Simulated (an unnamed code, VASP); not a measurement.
# Cross-check of GaN between VASP and the unnamed code

One calculation is typed for both programs; each brings its own data sets. How far apart do they land? The cell is taken from a series of runs on this material, whose earlier steps may have relaxed, scaled, displaced or heated it; both programs get it as it stands.

Method: plane waves, with VASP 6.6.1 beside it; LDA, in the unnamed code.

## (1) The structure

The structure is hexagonal, space group P6_3mc (No. 186). The conventional cell has a = 3.152 Å, b = 3.152 Å, c = 5.138 Å, α = 90.00°, β = 90.00°, γ = 120.00°. Nearest to N lie 4 Ga at 1.93 Å. Nearest to Ga lie 4 N at 1.93 Å. Farther neighbours and most contacts between anions are not listed.

Coordinates:

```xyz
8
Lattice="3.1517 0.0000 0.0000 0.0000 5.4588 0.0000 0.0000 0.0000 5.1383" Properties=species:S:1:pos:R:3 pbc="T T T"
N     0.0000    1.8196    1.9382
N     1.5758    4.5489    1.9382
N     1.5758    0.9098    4.5073
N     0.0000    3.6392    4.5073
Ga    0.0000    1.8196    0.0041
Ga    1.5758    4.5490    0.0041
Ga    1.5758    0.9098    2.5732
Ga    0.0000    3.6392    2.5732
```

## (2) VASP: relaxation of cell and atoms, LDA

The relaxed volume is the usual yardstick between codes: in a stiff, nearly cubic crystal its relative difference is about their pressure difference at one cell divided by the bulk modulus.

Lines of VASP's logs that name or quote its potential files are left out.

INCAR reads:

```
SYSTEM = GaN
PREC = Accurate
ENCUT = 600
EDIFF = 1E-07
NELM = 120
ISMEAR = 0
SIGMA = 0.01
LREAL = .FALSE.
ALGO = Normal
GGA = PW92
NBANDS = 44
LORBIT = 11
LWAVE = .FALSE.
LCHARG = .FALSE.
ISIF = 3
IBRION = 2
NSW = 80
EDIFFG = -0.005
LASPH = .TRUE.
GGA_COMPAT = .FALSE.
NELMIN = 4
EFERMI = MIDGAP
KPAR = 2
```

POSCAR reads:

```
GaN
1.0
    3.1516610000      0.0000000000      0.0000000000
    0.0000000000      5.4587530000      0.0000000000
    0.0000000000      0.0000000000      5.1382620000
N Ga
4 4
Direct
    0.0000061703      0.3333313030      0.3771995278
    0.5000061703      0.8333313030      0.3771995278
    0.5000061703      0.1666686970      0.8771995278
    0.0000061703      0.6666686970      0.8771995278
    0.0000061703      0.3333332723      0.0008004652
    0.5000061703      0.8333332723      0.0008004652
    0.5000061703      0.1666667277      0.5008004652
    0.0000061703      0.6666667277      0.5008004652
```

KPOINTS reads:

```
Automatic mesh
0
Gamma
8 5 5
0 0 0
```

Potentials, in the order of the species: N and Ga_d (LDA family, release 64).

On the command line:

```sh
$ mpirun -np 2 vasp_std
```

Numbers of over 12 decimals in the logs are rounded to 6 here.

What it wrote:

```text
[banner, memory and clock lines left out]
running    2 mpi-ranks, on    1 nodes
 distrk:  each k-point on    1 cores,    2 groups
 distr:  one band on    1 cores,    1 groups

 POSCAR found type information on POSCAR N Ga
 POSCAR found :  2 types and       8 ions
|                                                                             |
|               ----> ADVICE to this user running VASP <----                  |
|                                                                             |
|     You enforced a specific xc type in the INCAR file but a different       |
|     [... a line on the potential file left out ...]
|     I HOPE YOU KNOW WHAT YOU ARE DOING!                                     |
|                                                                             |

 LDA part: xc-table for (Slater(with rela. corr.)+PW92), standard interpolation
 POSCAR, INCAR and KPOINTS ok, starting setup
 FFT: planning ... GRIDC
 FFT: planning ... GRID_SOFT
 FFT: planning ... GRID
 WAVECAR not read
 entering main loop
       N       E                     dE             d eps       ncg     rms          rms(c)
DAV:   1     0.814852081796E+03    0.81485E+03   -0.36449E+04  4352   0.336E+03
DAV:   2     0.104304715650E+03   -0.71055E+03   -0.68212E+03  4056   0.762E+02
DAV:   3    -0.513350098188E+02   -0.15564E+03   -0.15130E+03  4592   0.236E+02
DAV:   4    -0.638012841822E+02   -0.12466E+02   -0.12365E+02  4880   0.678E+01
DAV:   5    -0.642281667825E+02   -0.42688E+00   -0.42551E+00  5188   0.124E+01    0.153E+01
DAV:   6    -0.557837148746E+02    0.84445E+01   -0.29359E+01  7508   0.603E+01    0.423E+00
DAV:   7    -0.559740224275E+02   -0.19031E+00   -0.40503E+00  4412   0.106E+01    0.363E+00
DAV:   8    -0.558871708345E+02    0.86852E-01   -0.55676E-01  6032   0.750E+00    0.104E+00
DAV:   9    -0.558514814262E+02    0.35689E-01   -0.19748E-01  6152   0.542E+00    0.318E-01
DAV:  10    -0.558529943345E+02   -0.15129E-02   -0.11866E-02  4456   0.107E+00    0.120E-01
DAV:  11    -0.558528833117E+02    0.11102E-03   -0.26257E-03  5104   0.670E-01    0.863E-02
DAV:  12    -0.558529020118E+02   -0.18700E-04   -0.69361E-04  5736   0.148E-01    0.117E-02
DAV:  13    -0.558529056496E+02   -0.36378E-05   -0.87409E-05  4536   0.982E-02    0.114E-02
DAV:  14    -0.558529060324E+02   -0.38274E-06   -0.65183E-06  5604   0.202E-02    0.144E-03
DAV:  15    -0.558529060388E+02   -0.64483E-08   -0.79514E-07  5240   0.153E-02
   1 F= -.55852906E+02 E0= -.55852906E+02  d E =-.558529E+02
 curvature:   0.00 expect dE= 0.000E+00 dE for cont linesearch  0.000E+00
 trial: gam= 0.00000 g(F)=  0.466E-06 g(S)=  0.389E-02 ort = 0.000E+00 (trialstep = 0.100E+01)
 search vector abs. value=  0.389E-02
 bond charge predicted
       N       E                     dE             d eps       ncg     rms          rms(c)
DAV:   1    -0.558933666480E+02   -0.40461E-01   -0.60972E-01  5412   0.131E+01    0.122E+00
DAV:   2    -0.558621731752E+02    0.31193E-01   -0.68431E-02  5504   0.489E+00    0.571E-01
DAV:   3    -0.558534977959E+02    0.86754E-02   -0.15243E-02  5688   0.239E+00    0.112E-01
DAV:   4    -0.558529748309E+02    0.52297E-03   -0.28488E-03  4104   0.354E-01    0.964E-02
DAV:   5    -0.558527931892E+02    0.18164E-03   -0.15222E-04  5780   0.865E-02    0.615E-02
DAV:   6    -0.558527227340E+02    0.70455E-04   -0.60196E-05  4444   0.114E-01    0.182E-02
DAV:   7    -0.558527223744E+02    0.35962E-06   -0.29351E-06  6064   0.161E-02    0.107E-02
DAV:   8    -0.558527214998E+02    0.87461E-06   -0.29433E-06  4716   0.159E-02    0.122E-03
DAV:   9    -0.558527215058E+02   -0.59936E-08   -0.75950E-07  4968   0.804E-03
   2 F= -.55852722E+02 E0= -.55852722E+02  d E =0.184533E-03
 trial-energy change:    0.000185  1 .order    0.000148   -0.003893    0.004189
 step:   0.4749(harm=  0.4817)  dis= 0.00003  next Energy=   -55.853827 (dE=-0.921E-03)
 bond charge predicted
       N       E                     dE             d eps       ncg     rms          rms(c)
DAV:   1    -0.558650444601E+02   -0.12323E-01   -0.16663E-01  5412   0.680E+00    0.646E-01
DAV:   2    -0.558563877543E+02    0.86567E-02   -0.19270E-02  5504   0.260E+00    0.299E-01
DAV:   3    -0.558540166498E+02    0.23711E-02   -0.40492E-03  5680   0.122E+00    0.606E-02
DAV:   4    -0.558538765279E+02    0.14012E-03   -0.72626E-04  4124   0.177E-01    0.497E-02
DAV:   5    -0.558538155387E+02    0.60989E-04   -0.53873E-05  5504   0.498E-02    0.294E-02
DAV:   6    -0.558537970708E+02    0.18468E-04   -0.10727E-05  4620   0.403E-02    0.108E-02
DAV:   7    -0.558537969946E+02    0.76183E-07   -0.47230E-07  4572   0.504E-03
   3 F= -.55853797E+02 E0= -.55853797E+02  d E =-.890956E-03
 curvature:  -0.24 expect dE=-0.200E-05 dE for cont linesearch -0.192E-05
 trial: gam=-0.04316 g(F)=  0.270E-06 g(S)=  0.802E-05 ort = 0.176E-03 (trialstep = 0.895E+00)
 search vector abs. value=  0.324E-06
 reached required accuracy - stopping structural energy minimisation
```

OUTCAR, selected parts (step 2):

```text
ion  position               nearest neighbor table
   1  0.000  0.333  0.377-   8 1.93   7 1.93   7 1.93   5 1.93
   2  0.500  0.833  0.377-   7 1.93   8 1.93   8 1.93   6 1.93
   3  0.500  0.167  0.877-   6 1.93   5 1.93   5 1.93   7 1.93
   4  0.000  0.667  0.877-   5 1.93   6 1.93   6 1.93   8 1.93
   5  0.000  0.333  0.001-   4 1.93   3 1.93   3 1.93   1 1.93
   6  0.500  0.833  0.001-   3 1.93   4 1.93   4 1.93   2 1.93
   7  0.500  0.167  0.501-   2 1.93   1 1.93   1 1.93   3 1.93
   8  0.000  0.667  0.501-   1 1.93   2 1.93   2 1.93   4 1.93

  LATTYP: Found a simple orthorhombic cell.
 ALAT       =     3.1516610000
 B/A-ratio  =     1.6303346077
 C/A-ratio  =     1.7320241612

 Subroutine GETGRP returns: Found  4 space group operations
 (whereof  1 operations were pure point group operations)

The static configuration has the point symmetry C_1 .
 The point group associated with its full space group is C_2v.

 Found     45 irreducible k-points:

   k-points           NKPTS =     45   k-points in BZ     NKDIM =     45   number of bands    NBANDS=     44

   dimension x,y,z NGX =    28 NGY =   48 NGZ =   42
   dimension x,y,z NGXF=    56 NGYF=   96 NGZF=   84

   ENCUT  =  600.0 eV  44.10 Ry    6.64 a.u.   6.29 10.90 10.26*2*pi/ulx,y,z

   NELECT =      72.0000    total number of electrons

 k-points in reciprocal lattice and weights: Automatic mesh
   0.00000000  0.00000000  0.00000000       0.005
   0.12500000  0.00000000  0.00000000       0.010
   0.25000000  0.00000000  0.00000000       0.010
   0.37500000  0.00000000  0.00000000       0.010
   0.50000000  0.00000000  0.00000000       0.005
   0.00000000  0.20000000  0.00000000       0.010
   0.12500000  0.20000000  0.00000000       0.020
   0.25000000  0.20000000  0.00000000       0.020
   0.37500000  0.20000000  0.00000000       0.020
[...]
0.37500000  0.40000000  0.40000000       0.040
   0.50000000  0.40000000  0.40000000       0.020

 average (electrostatic) potential at core
       1 -61.6619       2 -61.6619       3 -61.6619       4 -61.6619       5 -64.4113
       6 -64.4113       7 -64.4113       8 -64.4113

 E-fermi :   6.4566

 k-point     1 :       0.0000    0.0000    0.0000
  band No.  band energies     occupation
    ...
     32       4.3168      2.00000
     33       4.3503      2.00000
     34       5.3424      2.00000
     35       5.3956      2.00000
     36       5.3957      2.00000
     37       7.5175      0.00000
     38       9.7565      0.00000
     39      10.3922      0.00000
     40      11.0420      0.00000
     41      11.3816      0.00000
    ...

 k-point     2 :       0.1250    0.0000    0.0000
  band No.  band energies     occupation
    ...
     32       3.7639      2.00000
     33       3.9805      2.00000
     34       4.5468      2.00000
     35       5.2214      2.00000
     36       5.2618      2.00000
     37       8.3334      0.00000
     38      10.4507      0.00000
     39      11.0432      0.00000
     40      11.3896      0.00000
     41      11.7560      0.00000
    ...

 k-point     3 :       0.2500    0.0000    0.0000
  band No.  band energies     occupation
    ...
     32       2.6573      2.00000
     33       2.8203      2.00000
     34       3.6150      2.00000
     35       4.7983      2.00000
     36       4.8439      2.00000
     37       9.5921      0.00000
     38      10.5286      0.00000
     39      11.6881      0.00000
     40      12.8486      0.00000
     41      13.1612      0.00000
    ...

  Total        0.0217964      0.0206489      0.0207057      0.0000000      0.0000000      0.0000000
  in kB        0.3934741      0.3727591      0.3737844      0.0000000      0.0000000      0.0000000
  external PRESSURE =       0.3800059 kB  Pullay stress =       0.0000000 kB

  energy-cutoff  :      600.00
  volume of cell :       88.75
      direct lattice vectors                 reciprocal lattice vectors
     3.155902732  0.000000000  0.000000000     0.316866547  0.000000000  0.000000000
     0.000000000  5.466062612  0.000000000     0.000000000  0.182947045  0.000000000
     0.000000000  0.000000000  5.144941530     0.000000000  0.000000000  0.194365669

 POSITION                                       TOTAL-FORCE (eV/Angst)
 -----------------------------------------------------------------------------------
      0.00002      1.82201      1.94064         0.000000     -0.000095      0.000833
      1.57797      4.55504      1.94064        -0.000000     -0.000095      0.000833
      1.57797      0.91102      4.51312        -0.000000      0.000095      0.000833
      0.00002      3.64405      4.51312        -0.000000      0.000095      0.000833
      0.00002      1.82202      0.00414         0.000000     -0.000030     -0.000833
      1.57797      4.55505      0.00414         0.000000     -0.000030     -0.000833
      1.57797      0.91101      2.57661        -0.000000      0.000030     -0.000833
      0.00002      3.64404      2.57661         0.000000      0.000030     -0.000833
 -----------------------------------------------------------------------------------
    total drift:                                0.000000      0.000000      0.002584

  FREE ENERGIE OF THE ION-ELECTRON SYSTEM (eV)
  ---------------------------------------------------
  free  energy   TOTEN  =       -55.8537969946 eV

  energy  without entropy=      -55.8537969946  energy(sigma->0) =      -55.85379699

 reached required accuracy - stopping structural energy minimisation

 total charge
# of ion       s       p       d       tot
------------------------------------------
    1        1.206   2.511   0.000   3.718
    2        1.206   2.511   0.000   3.718
    3        1.206   2.511   0.000   3.718
    4        1.206   2.511   0.000   3.718
    5        0.802   0.944  10.196  11.942
    6        0.802   0.944  10.196  11.942
    7        0.802   0.944  10.196  11.942
    8        0.802   0.944  10.196  11.942
--------------------------------------------------
tot          8.032  13.821  40.785  62.638

[... 3 further parts left out ...]
```

CONTCAR:

```
GaN
   1.00000000000000
     3.1559027316127750    0.0000000000000000    0.0000000000000000
     0.0000000000000000    5.4660626115406785    0.0000000000000000
     0.0000000000000000    0.0000000000000000    5.1449415304296471
  N               Ga
     4     4
Direct
     0.0000061702999972    0.3333311181269505    0.3771946140379628
     0.5000061702999972    0.8333311181269505    0.3771946140379628
     0.5000061702999972    0.1666688818730495    0.8771946140379627
     0.0000061702999972    0.6666688818730495    0.8771946140379627
     0.0000061702999972    0.3333333223013018    0.0008053789620403
     0.5000061702999972    0.8333333223013019    0.0008053789620403
     0.5000061702999972    0.1666666776986982    0.5008053789620404
     0.0000061702999972    0.6666666776986981    0.5008053789620404
```

The run keeps the 4 symmetry operations of its start, so it cannot find a distortion of lower symmetry.

(Part 1 of 2 ends here.)

[Lines on the potential files, build, host, timing and source positions are cut from VASP's logs without a mark.]

[Logs are printed without paths, hosts, clocks, repeated set-up lines and the standing remarks that a program may print on its own settings, such as how far it seeks lower states.]

[Hosts, paths, dates, database ids (printed as entryN), source tags and the programs' standing remarks are cut or masked in the printed files.]

[VASP runs that did not converge can be left out without a line of their own.]
